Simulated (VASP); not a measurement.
Calculation: PBE GGA, VASP's PBE PAW potentials (set 64) (plane waves; VASP).

VASP ran on this input.

### KPOINTS
```
Automatic mesh
0
Gamma
12 12 1
0 0 0
```

### INCAR
```
LASPH=.True.   # aspherical one-centre terms
SYSTEM=HfS2 monolayer
ISIF=4   # ions and shape, fixed volume
LMAXMIX=6
NSW=50
ENCUT=400   # plane-wave cut-off (eV)
EDIFFG=-0.03
SIGMA=0.05
LCHARG=.False.
LREAL=.False.   # projection in real space or not
IBRION=2
NELMIN=4
EDIFF=1E-5
NELM=100   # most electronic steps
ALGO=Normal   # blocked Davidson
PREC=Normal
ISMEAR=0   # Gaussian
GGA=PE
LWAVE=.True.
```

POSCAR:
```
HfS2 monolayer
1.0
  3.6477352468   0.0000000000   0.0000000000
 -1.8238676233   3.1590311713   0.0000000000
  0.0000000000   0.0000000000  21.4276413575
S Hf
2 1
Cart
  1.8238694473   1.0530093374   9.0579139823
 -0.0000018238   2.1060218339  12.3697273752
  0.0000000000   0.0000000000  10.7138206788
```

POTCAR, in this order: S Hf_pv (PBE.64 set). Program: vasp_std.

Output

### OSZICAR
```
...
DAV:  17    -0.224272233421E+02   -0.22651E-04   -0.76114E-07   502   0.505E-03    0.565E-03
DAV:  18    -0.224272550905E+02   -0.31748E-04   -0.12270E-06   565   0.493E-03    0.264E-03
DAV:  19    -0.224272568783E+02   -0.17879E-05   -0.22208E-07   495   0.227E-03
   1 F= -.22427257E+02 E0= -.22427257E+02  d E =-.224273E+02
       N       E                     dE             d eps       ncg     rms          rms(c)
DAV:   1    -0.229564953667E+02   -0.52924E+00   -0.32735E+01   570   0.388E+01    0.520E+00
DAV:   2    -0.228843915536E+02    0.72104E-01   -0.18093E+00   787   0.857E+00    0.352E+00
DAV:   3    -0.228582973748E+02    0.26094E-01   -0.50883E-02   759   0.161E+00    0.291E+00
DAV:   4    -0.228244462467E+02    0.33851E-01   -0.42525E-02   766   0.126E+00    0.685E-01
DAV:   5    -0.228213264278E+02    0.31198E-02   -0.66865E-03   893   0.498E-01    0.476E-01
DAV:   6    -0.228217132889E+02   -0.38686E-03   -0.57809E-04   635   0.159E-01    0.177E-01
DAV:   7    -0.228222335586E+02   -0.52027E-03   -0.74018E-04   696   0.145E-01    0.847E-02
DAV:   8    -0.228224869864E+02   -0.25343E-03   -0.30980E-04   647   0.899E-02    0.642E-02
DAV:   9    -0.228230986357E+02   -0.61165E-03   -0.59391E-04   696   0.105E-01    0.809E-02
DAV:  10    -0.228232080993E+02   -0.10946E-03   -0.47379E-05   786   0.381E-02    0.384E-02
DAV:  11    -0.228232997696E+02   -0.91670E-04   -0.34594E-05   680   0.252E-02    0.649E-03
DAV:  12    -0.228233344642E+02   -0.34695E-04   -0.37271E-06   579   0.931E-03    0.897E-03
DAV:  13    -0.228233362098E+02   -0.17457E-05   -0.17813E-06   551   0.553E-03
   2 F= -.22823336E+02 E0= -.22823336E+02  d E =-.396079E+00
       N       E                     dE             d eps       ncg     rms          rms(c)
DAV:   1    -0.228624333323E+02   -0.39099E-01   -0.36333E+00   577   0.131E+01    0.133E+00
DAV:   2    -0.228490007399E+02    0.13433E-01   -0.22364E-01   766   0.285E+00    0.106E+00
DAV:   3    -0.228461859267E+02    0.28148E-02   -0.70140E-03   773   0.586E-01    0.923E-01
DAV:   4    -0.228428069329E+02    0.33790E-02   -0.25279E-03   787   0.293E-01    0.437E-01
DAV:   5    -0.228414401836E+02    0.13667E-02   -0.23436E-03   773   0.286E-01    0.190E-01
DAV:   6    -0.228417864008E+02   -0.34622E-03   -0.17253E-04   730   0.863E-02    0.673E-02
DAV:   7    -0.228421579293E+02   -0.37153E-03   -0.10244E-04   724   0.523E-02    0.567E-02
DAV:   8    -0.228422884385E+02   -0.13051E-03   -0.29780E-05   719   0.240E-02    0.414E-02
DAV:   9    -0.228425292879E+02   -0.24085E-03   -0.13981E-04   717   0.473E-02    0.443E-02
DAV:  10    -0.228425505942E+02   -0.21306E-04   -0.44593E-06   586   0.121E-02    0.122E-02
DAV:  11    -0.228425761294E+02   -0.25535E-04   -0.39060E-06   572   0.103E-02    0.997E-03
DAV:  12    -0.228425818773E+02   -0.57478E-05   -0.14590E-06   516   0.542E-03
   3 F= -.22842582E+02 E0= -.22842582E+02  d E =-.415325E+00
       N       E                     dE             d eps       ncg     rms          rms(c)
DAV:   1    -0.228431447883E+02   -0.56866E-03   -0.35138E-02   570   0.131E+00    0.118E-01
DAV:   2    -0.228429882340E+02    0.15655E-03   -0.22940E-03   790   0.282E-01    0.104E-01
DAV:   3    -0.228429602172E+02    0.28017E-04   -0.77545E-05   787   0.603E-02    0.919E-02
DAV:   4    -0.228429308721E+02    0.29345E-04   -0.12330E-05   544   0.215E-02    0.578E-02
DAV:   5    -0.228428958935E+02    0.34979E-04   -0.49660E-05   752   0.405E-02    0.236E-02
DAV:   6    -0.228428993949E+02   -0.35014E-05   -0.19120E-06   362   0.104E-02
   4 F= -.22842899E+02 E0= -.22842899E+02  d E =-.415643E+00
       N       E                     dE             d eps       ncg     rms          rms(c)
DAV:   1    -0.229157729112E+02   -0.72877E-01   -0.44352E+00   570   0.132E+01    0.264E+00
DAV:   2    -0.228930915445E+02    0.22681E-01   -0.22848E-01   570   0.328E+00    0.144E+00
DAV:   3    -0.228858103529E+02    0.72812E-02   -0.16188E-02   765   0.761E-01    0.607E-01
DAV:   4    -0.228827516413E+02    0.30587E-02   -0.43477E-03   759   0.358E-01    0.316E-01
DAV:   5    -0.228813103093E+02    0.14413E-02   -0.20145E-03   752   0.244E-01    0.121E-01
DAV:   6    -0.228810357993E+02    0.27451E-03   -0.25605E-04   809   0.957E-02    0.517E-02
DAV:   7    -0.228809877520E+02    0.48047E-04   -0.73963E-05   773   0.393E-02    0.411E-02
DAV:   8    -0.228810392794E+02   -0.51527E-04   -0.33174E-05   708   0.260E-02    0.178E-02
DAV:   9    -0.228811860062E+02   -0.14673E-03   -0.87936E-05   682   0.386E-02    0.208E-02
DAV:  10    -0.228813087121E+02   -0.12271E-03   -0.10823E-05   551   0.165E-02    0.948E-03
DAV:  11    -0.228813525575E+02   -0.43845E-04   -0.15287E-06   537   0.657E-03    0.394E-03
DAV:  12    -0.228813978747E+02   -0.45317E-04   -0.13803E-06   537   0.448E-03    0.355E-03
DAV:  13    -0.228814085860E+02   -0.10711E-04   -0.35160E-07   509   0.237E-03    0.171E-03
DAV:  14    -0.228814127508E+02   -0.41649E-05   -0.20901E-07   453   0.170E-03
   5 F= -.22881413E+02 E0= -.22881413E+02  d E =-.385134E-01
       N       E                     dE             d eps       ncg     rms          rms(c)
DAV:   1    -0.230785969046E+02   -0.19719E+00   -0.21988E+01   570   0.297E+01    0.641E+00
DAV:   2    -0.229726629472E+02    0.10593E+00   -0.11936E+00   570   0.741E+00    0.348E+00
DAV:   3    -0.229403012409E+02    0.32362E-01   -0.74092E-02   788   0.168E+00    0.159E+00
DAV:   4    -0.229233245453E+02    0.16977E-01   -0.22678E-02   752   0.801E-01    0.863E-01
DAV:   5    -0.229152432162E+02    0.80813E-02   -0.12310E-02   766   0.595E-01    0.328E-01
DAV:   6    -0.229136004765E+02    0.16427E-02   -0.14847E-03   801   0.234E-01    0.120E-01
DAV:   7    -0.229131076517E+02    0.49282E-03   -0.33440E-04   796   0.880E-02    0.103E-01
DAV:   8    -0.229130475624E+02    0.60089E-04   -0.15948E-04   780   0.559E-02    0.503E-02
DAV:   9    -0.229134090783E+02   -0.36152E-03   -0.51268E-04   703   0.944E-02    0.478E-02
DAV:  10    -0.229138736517E+02   -0.46457E-03   -0.64608E-05   759   0.424E-02    0.265E-02
DAV:  11    -0.229139895990E+02   -0.11595E-03   -0.29659E-06   600   0.106E-02    0.877E-03
DAV:  12    -0.229141727485E+02   -0.18315E-03   -0.61903E-06   558   0.110E-02    0.109E-02
DAV:  13    -0.229142038893E+02   -0.31141E-04   -0.99653E-07   572   0.453E-03    0.648E-03
DAV:  14    -0.229142244341E+02   -0.20545E-04   -0.88563E-07   481   0.432E-03    0.179E-03
DAV:  15    -0.229142314079E+02   -0.69738E-05   -0.26791E-07   425   0.204E-03
   6 F= -.22914231E+02 E0= -.22914231E+02  d E =-.713320E-01
       N       E                     dE             d eps       ncg     rms          rms(c)
DAV:   1    -0.229633416690E+02   -0.49117E-01   -0.19838E+00   577   0.102E+01    0.120E+00
DAV:   2    -0.229307197581E+02    0.32622E-01   -0.11335E-01   764   0.198E+00    0.610E-01
DAV:   3    -0.229266434050E+02    0.40764E-02   -0.98271E-03   816   0.625E-01    0.495E-01
DAV:   4    -0.229247958841E+02    0.18475E-02   -0.80810E-04   815   0.176E-01    0.343E-01
DAV:   5    -0.229223442890E+02    0.24516E-02   -0.34260E-03   752   0.320E-01    0.987E-02
DAV:   6    -0.229221687658E+02    0.17552E-03   -0.20035E-04   895   0.863E-02    0.635E-02
DAV:   7    -0.229220434649E+02    0.12530E-03   -0.99907E-05   766   0.436E-02    0.181E-02
DAV:   8    -0.229220705828E+02   -0.27118E-04   -0.16330E-05   633   0.181E-02    0.157E-02
DAV:   9    -0.229222700002E+02   -0.19942E-03   -0.93232E-05   682   0.385E-02    0.752E-03
DAV:  10    -0.229223260164E+02   -0.56016E-04   -0.24658E-06   544   0.102E-02    0.921E-03
DAV:  11    -0.229224342393E+02   -0.10822E-03   -0.41323E-06   593   0.868E-03    0.340E-03
DAV:  12    -0.229224581813E+02   -0.23942E-04   -0.48357E-07   516   0.306E-03    0.221E-03
DAV:  13    -0.229224872950E+02   -0.29114E-04   -0.81216E-07   530   0.369E-03    0.165E-03
DAV:  14    -0.229224942895E+02   -0.69944E-05   -0.16796E-07   481   0.189E-03
   7 F= -.22922494E+02 E0= -.22922494E+02  d E =-.826288E-02
```

**OUTCAR**
```
------------------------ aborting loop because EDIFF is reached ----------------------------------------
  FORCE on cell =-STRESS in cart. coord.  units (eV):
  Direction    XX          YY          ZZ          XY          YZ          ZX
  --------------------------------------------------------------------------------------
  Total        0.0978679      0.0978679     -0.0040009      0.0000000     -0.0000000     -0.0000000
  in kB        0.6350373      0.6350373     -0.0259610      0.0000000     -0.0000000     -0.0000000
  external PRESSURE =       0.4147045 kB  Pullay stress =       0.0000000 kB
  volume of cell :      246.92
      direct lattice vectors                 reciprocal lattice vectors
     3.638760466 -0.000000000 -0.000000000     0.274818859  0.158666748  0.000000000
    -1.819380233  3.151258879  0.000000000     0.000000000  0.317333497 -0.000000000
    -0.000000000  0.000000000 21.533470999     0.000000000 -0.000000000  0.046439332
  FREE ENERGIE OF THE ION-ELECTRON SYSTEM (eV)
  ---------------------------------------------------
  free  energy   TOTEN  =       -22.9224942895 eV

  energy  without entropy=      -22.9224942895  energy(sigma->0) =      -22.92249429

 reached required accuracy - stopping structural energy minimisation
```
(Selected blocks of OUTCAR.)

### CONTCAR
```
HfS2 monolayer
   1.00000000000000
     3.6387604656460493   -0.0000000000253060   -0.0000000000000001
    -1.8193802327451862    3.1512588792407197    0.0000000000000001
    -0.0000000000000003    0.0000000000000002   21.5334709993892375
  S               Hf
     2     1
Direct
     0.6666669999999968    0.3333330000000032    0.4328351567962779
     0.3333330000000032    0.6666669999999968    0.5671648432037221
     0.0000000000000000    1.0000000000000000    0.5000000000000000
```

The cell is a sheet with vacuum, built from HfS2 (1T layered).
